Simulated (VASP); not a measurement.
# SrBe (Pm-3m) in VASP: single point with PBEsol

Aim: the single point of SrBe with PBEsol.

Program: VASP 6.6.1. These are calculated values, not measurements. Logs are shortened: lines on timing, memory, paths and dates and some standing lists are left out, and cuts for length are marked.

## 1. The crystal as given

The structure is cubic, space group Pm-3m (No. 221). Conventional cell: a = 3.660 Å, b = 3.660 Å, c = 3.660 Å, α = 90.00°, β = 90.00°, γ = 90.00°. Sr (site symmetry m-3m) has 8 Be at 3.17 Å as nearest neighbours. Around Be (site symmetry m-3m) lie 8 Sr at 3.17 Å.

The cell was built by a generator and needn't be a form met in nature.

## 2. Single point, PBEsol

Input file INCAR:

```
SYSTEM = SrBe
  ALGO = Fast
  EDIFF = 1E-6
  ENCUT = 520
  GGA = PS
  ISIF = 2
  ISMEAR = 1
  LASPH = .TRUE.
  LCHARG = .FALSE.
  LREAL = .FALSE.
  LWAVE = .FALSE.
  NBANDS = 13
  NELM = 100
  PREC = Accurate
  SIGMA = 0.15
```

Input file KPOINTS:

```
k-points
0
G
  12 12 12
  0 0 0
```

Input file POSCAR:

```
SrBe
1.0
    3.6603698996      0.0000000000      0.0000000000
    0.0000000000      3.6603698996      0.0000000000
    0.0000000000      0.0000000000      3.6603698996
Sr Be
1 1
Direct
    0.5000000000      0.5000000000      0.5000000000
    0.0000000000      0.0000000000      0.0000000000
```

Potentials or basis: VASP PAW PBE potentials, release 64 (Sr_sv, Be).

Launch:

```sh
$ cat potpaw_PBE.64/Sr_sv/POTCAR potpaw_PBE.64/Be/POTCAR > POTCAR
$ mpirun -np 1 vasp_std > vasp.out
```

OUTCAR:

```text
SYSTEM = SrBe
   EDIFF = 1E-6
   ENCUT = 520
   GGA = PS
   ISIF = 2
   ISMEAR = 1
   LASPH = .TRUE.
   LREAL = .FALSE.
   NELM = 100
   PREC = Accurate

 ion  position               nearest neighbor table
   1  0.500  0.500  0.500-   2 3.17   2 3.17   2 3.17   2 3.17   2 3.17   2 3.17   2 3.17   2 3.17

   2  0.000  0.000  0.000-   1 3.17   1 3.17   1 3.17   1 3.17   1 3.17   1 3.17   1 3.17   1 3.17

  LATTYP: Found a simple cubic cell.
 ALAT       =     3.6603698996

  Lattice vectors:

 A1 = (   3.6603698996,   0.0000000000,   0.0000000000)
 A2 = (   0.0000000000,   3.6603698996,   0.0000000000)
 A3 = (   0.0000000000,   0.0000000000,   3.6603698996)

Analysis of symmetry for initial positions (statically):
=====================================================================
 Subroutine PRICEL returns:
 Original cell was already a primitive cell.

 Routine SETGRP: Setting up the symmetry group for a
 simple cubic supercell.

 Subroutine GETGRP returns: Found 48 space group operations
 (whereof 48 operations were pure point group operations)
 out of a pool of 48 trial point group operations.

The static configuration has the point symmetry O_h .

Analysis of symmetry for dynamics (positions and initial velocities):
=====================================================================
 Subroutine PRICEL returns:
 Original cell was already a primitive cell.

 Routine SETGRP: Setting up the symmetry group for a
 simple cubic supercell.

 Subroutine GETGRP returns: Found 48 space group operations
 (whereof 48 operations were pure point group operations)
 out of a pool of 48 trial point group operations.

The dynamic configuration has the point symmetry O_h .

 Subroutine INISYM returns: Found 48 space group operations
 (whereof 48 operations are pure point group operations),
 and found     1 'primitive' translations

----------------------------------------------------------------------------------------

                                     Primitive cell

  volume of cell :      49.0428

  direct lattice vectors                    reciprocal lattice vectors
     3.660369900  0.000000000  0.000000000     0.273196433  0.000000000  0.000000000
     0.000000000  3.660369900  0.000000000     0.000000000  0.273196433  0.000000000
     0.000000000  0.000000000  3.660369900     0.000000000  0.000000000  0.273196433

  length of vectors
     3.660369900  3.660369900  3.660369900     0.273196433  0.273196433  0.273196433

  position of ions in fractional coordinates (direct lattice)
[... 92 lines left out ...]
   EMIN   =  10.00;   EMAX   =-10.00  energy-range for DOS
   EFERMI =   0.00;   METHOD = LEGACY
   ISMEAR =     1;   SIGMA  =   0.15  broadening in eV -4-tet -1-fermi 0-gaus
   EFERMI_NEDOS =   21; number of points for ismear=-14 and -15
   IALGO  =     68    algorithm
   IMIX   =      4    mixing-type and parameters
     AMIX     =   0.40;   BMIX     =  1.00
     AMIX_MAG =   1.60;   BMIX_MAG =  1.00
  volume/ion in A,a.u.               =      24.52       165.48
  Fermi-wavevector in a.u.,A,eV,Ry     =   1.023946  1.934977 14.265230  1.048465
  Thomas-Fermi vector in A             =   2.157706
   LORBIT       =      0    0 simple, 1 ext, 2 COOP (PROOUT), +10 PAW based schemes
   GGA     = PS    functional components
   LHFCALC =     F    Hartree Fock is set to
   AEXX    =    0.0000 exact exchange contribution
   IVDW    =     0    specifies the selected vdW correction
   LEPSILON=     F    determine dielectric tensor
   LRPA    =     F    only Hartree local field effects (RPA)
 non-spin polarized calculation
 RMM-DIIS sequential band-by-band and
 Methfessel and Paxton  Order N= 1 SIGMA  =   0.15
  energy-cutoff  :      520.00
  volume of cell :       49.04
 maximum number of plane-waves:      1357
 NGX is ok and might be reduce to    28
   NGX = 13   NGY = 13   NGZ = 13

 number of electron      12.0000000 magnetization

 Free energy of the ion-electron system (eV)
  ---------------------------------------------------
  ext. energy  EPLUGINS =         0.00000000
  ---------------------------------------------------
  free energy    TOTEN  =        -4.75208404 eV

  energy without entropy =       -4.75484293  energy(sigma->0) =       -4.75300367

 E-fermi :   2.6131     XC(G=0):  -8.9650

 val. band max:        2.4949087997   @ k =   0.4167   0.4167   0.1667
 cond. band min:       2.6285251756   @ k =   0.2500   0.0000   0.0000
 fundamental gap:      0.1336163759
 Fermi energy:         2.6131120686

 k-point     1 :       0.0000    0.0000    0.0000
  band No.  band energies     occupation
      1     -32.3958      2.00000
      2     -14.2699      2.00000
      3     -14.2699      2.00000
      4     -14.2699      2.00000
      5      -2.6923      2.00000
      6       3.8657     -0.00000
      7       3.8657     -0.00000
      8       6.2494      0.00000
      9       6.2494      0.00000
     10       6.2494      0.00000
     11       9.0688      0.00000
     12       9.0688      0.00000
     13       9.0688      0.00000
[... 354 lines left out ...]
  band No.  band energies     occupation
      1     -32.3336      2.00000
      2     -14.6946      2.00000
      3     -14.5924      2.00000
      4     -14.1869      2.00000
      5      -0.1593      2.00000
      6       1.8987      2.00000
      7       3.0735     -0.00013
      8       5.0520     -0.00000
      9       5.8539      0.00000
     10       7.3773      0.00000
     11       9.1895      0.00000
     12       9.6202      0.00000
     13      10.1156      0.00000

 [... further k-points ...]

------------------------ aborting loop because EDIFF is reached ----------------------------------------

  FORCE on cell =-STRESS in cart. coord.  units (eV):
  Direction    XX          YY          ZZ          XY          YZ          ZX
  --------------------------------------------------------------------------------------
  -------------------------------------------------------------------------------------
  Total        0.3456983      0.3456983      0.3456983     -0.0000000      0.0000000     -0.0000000
  in kB       11.2936114     11.2936114     11.2936114     -0.0000000      0.0000000     -0.0000000
  external PRESSURE =      11.2936114 kB  Pullay stress =       0.0000000 kB

 VOLUME and BASIS-vectors are now :
 -----------------------------------------------------------------------------
  energy-cutoff  :      520.00
  volume of cell :       49.04
      direct lattice vectors                 reciprocal lattice vectors
     3.660369900  0.000000000  0.000000000     0.273196433  0.000000000  0.000000000
     0.000000000  3.660369900  0.000000000     0.000000000  0.273196433  0.000000000
     0.000000000  0.000000000  3.660369900     0.000000000  0.000000000  0.273196433

 POSITION                                       TOTAL-FORCE (eV/Angst)
 -----------------------------------------------------------------------------------
      1.83018      1.83018      1.83018         0.000000      0.000000      0.000000
      0.00000      0.00000      0.00000         0.000000      0.000000      0.000000
 -----------------------------------------------------------------------------------
    total drift:                                0.000000      0.000000      0.000000

  FREE ENERGIE OF THE ION-ELECTRON SYSTEM (eV)
  ---------------------------------------------------
  free  energy   TOTEN  =        -4.7520840430 eV

  energy  without entropy=       -4.7548429322  energy(sigma->0) =       -4.75300367
```

OSZICAR:

```text
N       E                     dE             d eps       ncg     rms          rms(c)
DAV:   1     0.432392944941E+02    0.43239E+02   -0.58438E+03  2184   0.805E+02
DAV:   2    -0.220569221748E+01   -0.45445E+02   -0.43973E+02  2831   0.168E+02
DAV:   3    -0.465326209021E+01   -0.24476E+01   -0.24339E+01  3498   0.326E+01
DAV:   4    -0.477940405462E+01   -0.12614E+00   -0.12605E+00  2889   0.430E+00
DAV:   5    -0.478120021280E+01   -0.17962E-02   -0.17961E-02  3237   0.502E-01    0.188E+01
RMM:   6    -0.476044506009E+01    0.20755E-01   -0.13147E-02  2551   0.100E+00    0.111E+01
RMM:   7    -0.475098331377E+01    0.94617E-02   -0.41516E-02  3061   0.161E+00    0.318E-01
RMM:   8    -0.475177873219E+01   -0.79542E-03   -0.74044E-03  3250   0.432E-01    0.180E-01
RMM:   9    -0.475199912002E+01   -0.22039E-03   -0.17712E-03  3434   0.153E-01    0.129E-01
RMM:  10    -0.475205534900E+01   -0.56229E-04   -0.42437E-04  3454   0.828E-02    0.268E-02
RMM:  11    -0.475207475901E+01   -0.19410E-04   -0.17766E-04  3588   0.412E-02    0.130E-02
RMM:  12    -0.475207982254E+01   -0.50635E-05   -0.43067E-05  3269   0.243E-02    0.391E-03
RMM:  13    -0.475208236964E+01   -0.25471E-05   -0.21316E-05  2885   0.150E-02    0.282E-03
RMM:  14    -0.475208344925E+01   -0.10796E-05   -0.85164E-06  2584   0.912E-03    0.210E-03
RMM:  15    -0.475208404303E+01   -0.59377E-06   -0.39952E-06  2315   0.697E-03
   1 F= -.47520840E+01 E0= -.47530037E+01  d E =0.275889E-02
```

It took 21 s on 1 thread of Intel Xeon 6975P-C (Granite Rapids), shared host; peak memory 0.19 GiB.

Results:

| Item | Value |
| --- | --- |
| Free energy | -4.7521 eV |
| Pressure | 1.1 GPa |
| Band gap on the k mesh | none (metal or under the smearing width) |

Levels at points of the mesh, in eV from the Fermi level:
```csv
k point,band 2,band 3,band 4,band 5,band 6,band 7,band 8,band 9,band 10,band 11
"(0.00, 0.00, 0.00)",-16.88,-16.88,-16.88,-5.31,1.25,1.25,3.64,3.64,3.64,6.46
"(0.50, 0.00, 0.00)",-17.40,-16.83,-16.83,-2.57,-2.40,2.19,2.19,2.24,6.86,7.37
"(0.50, 0.50, 0.00)",-17.32,-17.32,-16.79,-2.71,0.22,0.22,1.39,4.41,4.41,4.77
"(0.50, 0.50, 0.50)",-17.24,-17.24,-17.24,-1.17,-1.17,-1.17,0.42,6.08,6.08,6.08
```

Caveat: the PAW data sets were made with another functional, which shifts forces and pressure a little.
